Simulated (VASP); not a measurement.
# Settings for SiH₃Cl: excited state by fixed occupations

SiH₃Cl, molecule in box, 5 atoms in the cell. PBE, excited states by fixed occupations; PAW potentials Si, Cl, H (PBE set). VASP 6.6.1.

Wanted: vertical excitation within 0.03 eV; triplet within 0.03 eV.

Electron moved: highest filled to lowest empty level.

POSCAR of the starting run:
```
SiH3Cl
1.0
   10.7890000000      0.0000000000      0.0000000000
    0.0000000000     10.3810000000      0.0000000000
    0.0000000000      0.0000000000     10.9940000000
Si Cl H
1 1 3
Direct
    0.4484947900      0.4579765100      0.5079134100
    0.6292588900      0.4067199100      0.5407313100
    0.3707411100      0.4091474000      0.6088775700
    0.4093167200      0.3997649600      0.3911224300
    0.4411911900      0.6002350400      0.5012006500
```

The series start from Algorithm at fixed occupations: Damped, LDIAG false; Cutoff (eV): 430; SCF threshold (eV): 1e-5; Vacuum (Å): 8. Each series keeps the choices made before it, and each single choice may use up half of a tolerance. Times cover all steps of a run.

## Algorithm at fixed occupations

| Algorithm at fixed occupations | Vertical excitation (eV) | Triplet (eV) | Time (s) |
|---|---|---|---|
| Damped, LDIAG false | 6.545 | 6.454 | 126 |
| All, LDIAG false | 6.544 | 6.455 | 131 |
| VeryFast, LDIAG false | 6.546 | 6.457 | 234 |
| Normal | 6.513 | 6.431 | 894 |

## Cutoff (eV)

| Cutoff (eV) | Vertical excitation (eV) | Triplet (eV) | Time (s) |
|---|---|---|---|
| 300 | 6.537 | 6.448 | 83 |
| 360 | 6.542 | 6.452 | 108 |
| 430 | 6.545 | 6.454 | 126 |
| 520 | 6.545 | 6.457 | 179 |
| 650 (reference) | 6.545 | 6.457 | 249 |

## SCF threshold (eV)

| SCF threshold (eV) | Vertical excitation (eV) | Triplet (eV) | Time (s) |
|---|---|---|---|
| 0.0001 | 6.538 | 6.449 | 64 |
| 1e-5 | 6.537 | 6.448 | 83 |
| 1e-6 (reference) | 6.538 | 6.449 | 88 |

## Vacuum (Å)

| Vacuum (Å) | Vertical excitation (eV) | Triplet (eV) | Time (s) |
|---|---|---|---|
| 6 | 6.584 | 6.498 | 36 |
| 8 | 6.538 | 6.449 | 64 |
| 10 | 6.504 | 6.415 | 86 |
| 12 (reference) | 6.503 | 6.414 | 142 |

## Question

The rows run from the loosest to the tightest (no order: algorithm at fixed occupations). For each series: choose the loosest value from which every tighter one stays within half of the tolerance; where there is no order, keep the first row unless others stay within half of the tolerance and take at least 30 % less time, and then take the fastest.

## Answer

- Algorithm at fixed occupations: Damped, LDIAG false
- Cutoff (eV): 300
- SCF threshold (eV): 0.0001
- Vacuum (Å): 10

## All choices together

| Input | Vertical excitation (eV) | Triplet (eV) | Time (s) |
|---|---|---|---|
| fixed occupations from random orbitals (naive) | no result | no result | 256 |
| chosen settings | 6.504 | 6.415 | 86 |
| reference settings throughout | 6.514 | 6.426 | 799 |

The tolerance is met.

## The input

INCAR.step1:
```
SYSTEM = SiH3Cl
PREC     = Accurate       ! precision mode
ENCUT    = 300            ! plane-wave cutoff, eV
EDIFF    = 1E-4           ! SCF threshold, eV
NELM     = 200            ! most SCF steps
ALGO     = Normal         ! electronic algorithm
ISMEAR   = 0              ! smearing method
SIGMA    = 0.01           ! smearing width, eV
LREAL    = .FALSE.        ! projectors in reciprocal space
LASPH    = .TRUE.         ! aspherical terms in the spheres
LMAXMIX  = 4              ! l up to which the mixer works
LORBIT   = 11             ! projections on sites
LWAVE    = .TRUE.         ! write WAVECAR
LCHARG   = .FALSE.        ! write CHGCAR
GGA      = PE             ! functional
ISYM     = 0            
ISPIN    = 2              ! spin polarisation
MAGMOM   = 5*0            ! initial moments
NBANDS   = 15             ! bands
NUPDOWN  = 0              ! fixed moment
```

INCAR.step2, as INCAR.step1 but for:
```
- NELM = 200
- ALGO = Normal
- ISMEAR = 0
- LWAVE = .TRUE.
- NBANDS = 15
- NUPDOWN = 0
+ NELM = 300
+ ALGO = Damped
+ ISMEAR = -2
+ LWAVE = .FALSE.
+ NBANDS = 16
+ ISTART = 1
+ TIME = 0.4
+ LDIAG = .FALSE.
+ FERWE = 7*1 9*0
+ FERDO = 6*1 1*0 1*1 8*0
```

INCAR.step3, as INCAR.step2 but for:
```
- FERWE = 7*1 9*0
- FERDO = 6*1 1*0 1*1 8*0
+ FERWE = 8*1 8*0
+ FERDO = 6*1 10*0
```

KPOINTS:
```
k-points
0
Gamma
  1 1 1
```

POSCAR:
```
SiH3Cl
1.0
   12.7890000000      0.0000000000      0.0000000000
    0.0000000000     12.3810000000      0.0000000000
    0.0000000000      0.0000000000     12.9940000000
Si Cl H
1 1 3
Direct
    0.4565492700      0.4647648400      0.5066954000
    0.6090451300      0.4217880500      0.5344620600
    0.3909548700      0.4238234100      0.5921194400
    0.4234979500      0.4159565800      0.4078805600
    0.4503878200      0.5840434200      0.5010158500
```

Commands (each step's output is kept before the next begins):
```
cat potpaw_PBE.64/Si/POTCAR potpaw_PBE.64/Cl/POTCAR potpaw_PBE.64/H/POTCAR > POTCAR
cp INCAR.step1 INCAR
mpirun -np 4 vasp_gam > vasp.out
cp WAVECAR WAVECAR.0
cp INCAR.step2 INCAR
mpirun -np 4 vasp_gam > vasp.out
cp WAVECAR.0 WAVECAR
cp INCAR.step3 INCAR
mpirun -np 4 vasp_gam > vasp.out
```

Limits: The excited determinant mixes singlet and triplet.

The chosen input took VASP 6.6.1 86 s on 4 cores (Intel Xeon Platinum 8488C (Sapphire Rapids)), a shared host.
